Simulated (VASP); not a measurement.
Write the native input for VASP 6.6.1 that does the following.

```yaml
Task: relaxation of cell and atoms
Functional: LDA
Potentials_or_basis: VASP PAW LDA potentials, release 64 (Ta_pv, N, O)
Cutoff: 600 eV
k_mesh: 10 × 10 × 10
Occupations: methfessel-paxton, width 0.2 eV
Spin: no spin polarisation
Further_INCAR_settings: ALGO = Normal; EDIFF = 1e-06; IBRION = 2; EDIFFG = -0.02; NSW = 40; ISIF = 3
```

The structure of Ta3N3O (a cell with a defect) lies in POSCAR:

```
Ta3N3O
1.0
    4.4000000000      0.0000000000      0.0000000000
    0.0000000000      4.4000000000      0.0000000000
    0.0000000000      0.0000000000      4.4000000000
Ta N O
3 3 1
Direct
    0.0000000000      0.5000000000      0.5000000000
    0.5000000000      0.0000000000      0.5000000000
    0.5000000000      0.5000000000      0.0000000000
    0.5000000000      0.0000000000      0.0000000000
    0.0000000000      0.5000000000      0.0000000000
    0.0000000000      0.0000000000      0.5000000000
    0.5000000000      0.5000000000      0.5000000000
```

The cell was built by a generator and needn't be a form met in nature.

These files were run (other wordings do the same):

INCAR

```
PREC     = Accurate       # precision mode
ENCUT    = 600            # plane-wave cutoff, eV
EDIFF    = 1E-6           # SCF threshold, eV
ISMEAR   = 1              # smearing method
SIGMA    = 0.2            # smearing width, eV
LREAL    = False          # projectors in reciprocal space
LASPH    = True           # aspherical terms in the spheres
NELM     = 100            # most SCF steps
ALGO     = Normal         # electronic algorithm
ISIF     = 3              # what is computed and relaxed
LWAVE    = False          # write WAVECAR
LCHARG   = False          # write CHGCAR
GGA      = CA             # functional
IBRION   = 2              # ionic algorithm
NSW      = 40             # ionic steps
EDIFFG   = -0.02          # ionic threshold
KPAR     = 4
```

KPOINTS

```
Automatic mesh
0
Gamma
  10 10 10
```

Potentials or basis: VASP PAW LDA potentials, release 64 (Ta_pv, N, O).

The run is started by

```sh
$ cat potpaw_LDA.64/Ta_pv/POTCAR potpaw_LDA.64/N/POTCAR potpaw_LDA.64/O/POTCAR > POTCAR
$ mpirun -np 4 vasp_std > vasp.out
```

It gave:

| Property | Result |
| --- | --- |
| Relaxed volume | 10.92 Å³/atom |
| Relaxed cell | a = 4.244 Å, b = 4.244 Å, c = 4.244 Å, α = 90.00°, β = 90.00°, γ = 90.00° |
| Space group after relaxing (to 0.05 Å) | Pm-3m (No. 221) |
| Energy gained by relaxing | 124.1 meV/atom |
| Ionic steps | 5 |
| Pressure after relaxing | 0.0 GPa |
| Band gap on the k mesh | none (metal or under the smearing width) |

Run time: 85 s on 4 MPI ranks on Intel(R) Xeon(R) Platinum 8488C (Sapphire Rapids) (shared host), peak memory 0.3 GiB a rank.
